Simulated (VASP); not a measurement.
Data:

```xyz
5
Lattice="4.0672 0.0000 0.0000 0.0000 4.0672 0.0000 0.0000 0.0000 4.0672" Properties=species:S:1:pos:R:3 pbc="T T T"
Sr     2.0336     2.0336     2.0336
Sn     0.0000     0.0000     0.0000
O      2.0336     0.0000     0.0000
O      0.0000     2.0336     0.0000
O      0.0000     0.0000     2.0336
```

These are r2SCAN meta-GGA, VASP's PBE PAW potentials (set 64) (plane waves; VASP) values and carry that method's errors. Run with 520 eV cut-off, 6×6×6 Γ-centred mesh, tetrahedra with Blöchl corrections, potentials Sr_sv Sn_d O.

Unless said otherwise, spin-orbit coupling is left out, though it shifts the bands of the heavy elements here.

Task: Estimate the energy per atom (σ→0), band gap (over mesh and band path) with the smallest direct gap where there is one.

Result: 
```yaml
band gap (over mesh and band path): 2.15 eV
smallest direct gap (over mesh and band path): 3.00 eV
energy per atom (σ→0): -14.009 eV/atom
```

The absolute energy has meaning only against runs of the same code, potentials and settings.

The structure comes from a computed database's SrSnO3 entry (Pm-3m); how it stands against other phases isn't given here. It was relaxed first.
